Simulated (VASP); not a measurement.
These are PBE GGA, VASP's PBE PAW potentials (set 64) (plane waves; VASP) values and carry that method's errors.

VASP ran on this input.

INCAR:
```
SYSTEM=Li2Se
PREC=Accurate; ENCUT=400; LREAL=.FALSE.
LASPH=.TRUE.
EDIFF=1E-6; NELM=100; ALGO=Normal
LMAXMIX=4
ISMEAR=-1; SIGMA=0.01
GGA=PE
ISIF=2
LWAVE=.FALSE.; LCHARG=.FALSE.
```

### POSCAR
```
Li2Se
5.952090
  0.0000000000   0.5000000000   0.5000000000
  0.5000000000   0.0000000000   0.5000000000
  0.5000000000   0.5000000000   0.0000000000
Li Se
2 1
Cart
  0.7500000000   0.7500000000   0.7500000000
  0.2500000000   0.2500000000   0.2500000000
  0.0000000000   0.0000000000   0.0000000000
```

KPOINTS:
```
Regular mesh
0
G
  2 2 2
```

POTCAR, in this order: Li_sv Se (PBE.64 set). Program: vasp_std.

The run wrote:

**OUTCAR**
```
 ion  position               nearest neighbor table
   1  0.750  0.750  0.750-   3 2.58   3 2.58   3 2.58   3 2.58
   2  0.250  0.250  0.250-   3 2.58   3 2.58   3 2.58   3 2.58
   3  0.000  0.000  0.000-   1 2.58   1 2.58   1 2.58   2 2.58   2 2.58   2 2.58   1 2.58   2 2.58
  LATTYP: Found a face centered cubic cell.
 ALAT       =     5.9520900000
 Subroutine PRICEL returns:
 Original cell was already a primitive cell.
 Subroutine GETGRP returns: Found 48 space group operations
The static configuration has the point symmetry O_h .
The dynamic configuration has the point symmetry O_h .
 Subroutine INISYM returns: Found 48 space group operations
 Subroutine IBZKPT returns following result:
 Found      3 irreducible k-points:

 Following reciprocal coordinates:
            Coordinates               Weight
  0.000000  0.000000  0.000000      1.000000
  0.500000  0.000000  0.000000      4.000000
  0.500000  0.500000  0.000000      3.000000
   k-points           NKPTS =      3   k-points in BZ     NKDIM =      3   number of bands    NBANDS=     10
   number of dos      NEDOS =    301   number of ions     NIONS =      3
   total plane-waves  NPLWV =  21952
   dimension x,y,z NGX =    28 NGY =   28 NGZ =   28
   dimension x,y,z NGXF=    56 NGYF=   56 NGZF=   56
   ions per type =               2   1
   PREC   = accura    normal or accurate (medium, high low for compatibility)
   ISTART =      0    job   : 0-new  1-cont  2-samecut
   ICHARG =      2    charge: 1-file 2-atom 10-const
   ISPIN  =      1    spin polarized calculation?
   LNONCOLLINEAR =      F non collinear calculations
   LSORBIT =      F    spin-orbit coupling
   INIWAV =      1    electr: 0-lowe 1-rand  2-diag
   ENCUT  =  400.0 eV  29.40 Ry    5.42 a.u.   6.86  6.86  6.86*2*pi/ulx,y,z
   NELM   =    100;   NELMIN=  2; NELMDL= -5     # of ELM steps
   EDIFF  = 0.1E-05   stopping-criterion for ELM
   LREAL  =      F    real-space projection
   NLSPLINE    = F    spline interpolate recip. space projectors
   LMAXMIX     =    4 max onsite mixed and CHGCAR
   VOSKOWN=      0    Vosko Wilk Nusair interpolation
   EDIFFG = 0.1E-04   stopping-criterion for IOM
   NSW    =      0    number of steps for IOM
   NBLOCK =      1;   KBLOCK =      1    inner block; outer block
   IBRION =     -1    ionic relax: 0-MD 1-quasi-New 2-CG
   NFREE  =      0    steps in history (QN), initial steepest desc. (CG)
   ISIF   =      2    stress and relaxation
   ISYM   =      2    0-nonsym 1-usesym 2-fastsym
   TEIN   =    0.0    initial temperature
   TEBEG  =    0.0;   TEEND  =   0.0 temperature during run
   SMASS  =  -3.00    Nose mass-parameter (am)
   PSTRESS=    0.0 pullay stress
   NELECT =      12.0000    total number of electrons
   EFERMI =   0.00;   METHOD = LEGACY
   ISMEAR =    -1;   SIGMA  =   0.01  broadening in eV -4-tet -1-fermi 0-gaus
   IALGO  =     38    algorithm
   LDIAG  =      T    sub-space diagonalisation (order eigenvalues)
   IMIX   =      4    mixing-type and parameters
     AMIX     =   0.40;   BMIX     =  1.00
     AMIX_MAG =   1.60;   BMIX_MAG =  1.00
     AMIN     =   0.10
   GGA     = PE    functional components
   VOSKOWN =     0    Vosko Wilk Nusair interpolation
   LHFCALC =     F    Hartree Fock is set to
   LHFONE  =     F    Hartree Fock one center treatment
   AEXX    =    0.0000 exact exchange contribution
   IVDW    =     0    specifies the selected vdW correction
   LEPSILON=     F    determine dielectric tensor
   LRPA    =     F    only Hartree local field effects (RPA)
  energy-cutoff  :      400.00
  volume of cell :       52.72
      direct lattice vectors                 reciprocal lattice vectors
     0.000000000  2.976045000  2.976045000    -0.168008212  0.168008212  0.168008212
     2.976045000  0.000000000  2.976045000     0.168008212 -0.168008212  0.168008212
     2.976045000  2.976045000  0.000000000     0.168008212  0.168008212 -0.168008212
 k-point     1 :   0.0000 0.0000 0.0000  plane waves:     941
...
```

### OSZICAR
```
       N       E                     dE             d eps       ncg     rms          rms(c)
DAV:   1     0.409920543749E+02    0.40992E+02   -0.50468E+03    60   0.101E+03
DAV:   2    -0.487001767304E+01   -0.45862E+02   -0.41261E+02    70   0.174E+02
DAV:   3    -0.106547846661E+02   -0.57848E+01   -0.57699E+01   110   0.534E+01
DAV:   4    -0.108467433187E+02   -0.19196E+00   -0.19192E+00    82   0.111E+01
DAV:   5    -0.108530775655E+02   -0.63342E-02   -0.63342E-02    82   0.130E+00    0.323E+00
DAV:   6    -0.105484991749E+02    0.30458E+00   -0.41987E-01    64   0.328E+00    0.206E+00
DAV:   7    -0.105263511278E+02    0.22148E-01   -0.28979E-01    76   0.275E+00    0.947E-01
DAV:   8    -0.105406008086E+02   -0.14250E-01   -0.18857E-02    68   0.115E+00    0.248E-01
DAV:   9    -0.105408990155E+02   -0.29821E-03   -0.16876E-03    72   0.254E-01    0.130E-01
DAV:  10    -0.105416703669E+02   -0.77135E-03   -0.10148E-03    60   0.205E-01    0.535E-02
DAV:  11    -0.105416737825E+02   -0.34156E-05   -0.14303E-04    72   0.674E-02    0.349E-02
DAV:  12    -0.105416713039E+02    0.24786E-05   -0.45239E-05    60   0.365E-02    0.284E-03
DAV:  13    -0.105416714659E+02   -0.16191E-06   -0.86869E-07    60   0.725E-03
   1 F= -.10541671E+02 E0= -.10541671E+02  d E =0.000000E+00
```

**OUTCAR**
```
------------------------ aborting loop because EDIFF is reached ----------------------------------------
  FORCE on cell =-STRESS in cart. coord.  units (eV):
  Direction    XX          YY          ZZ          XY          YZ          ZX
  --------------------------------------------------------------------------------------
  Total        0.7107495      0.7107495      0.7107495     -0.0000000      0.0000000     -0.0000000
  in kB       21.6012380     21.6012380     21.6012380     -0.0000000      0.0000000     -0.0000000
  external PRESSURE =      21.6012380 kB  Pullay stress =       0.0000000 kB
  volume of cell :       52.72
      direct lattice vectors                 reciprocal lattice vectors
     0.000000000  2.976045000  2.976045000    -0.168008212  0.168008212  0.168008212
     2.976045000  0.000000000  2.976045000     0.168008212 -0.168008212  0.168008212
     2.976045000  2.976045000  0.000000000     0.168008212  0.168008212 -0.168008212
 POSITION                                       TOTAL-FORCE (eV/Angst)
 -----------------------------------------------------------------------------------
      4.46407      4.46407      4.46407        -0.000000      0.000000     -0.000000
      1.48802      1.48802      1.48802         0.000000      0.000000     -0.000000
      0.00000      0.00000      0.00000        -0.000000     -0.000000      0.000000
 -----------------------------------------------------------------------------------
    total drift:                                0.000000      0.000000      0.000000
  FREE ENERGIE OF THE ION-ELECTRON SYSTEM (eV)
  ---------------------------------------------------
  free  energy   TOTEN  =       -10.5416714659 eV

  energy  without entropy=      -10.5416714659  energy(sigma->0) =      -10.54167147
```
(Selected blocks of OUTCAR.)

At this cut-off the stress carries a Pulay error, which pulls relaxed volumes low.

The structure comes from a computed database's Li2Se entry; how it stands against other phases isn't given here. The cell was not relaxed at this level. The k-mesh is coarse (spacing up to 0.91 per Å, 2π included), so the numbers may not be converged in it. The run is one of a series of settings (KPOINTS 2×2×2 Γ-centred mesh against the base run), some of them coarse on purpose.
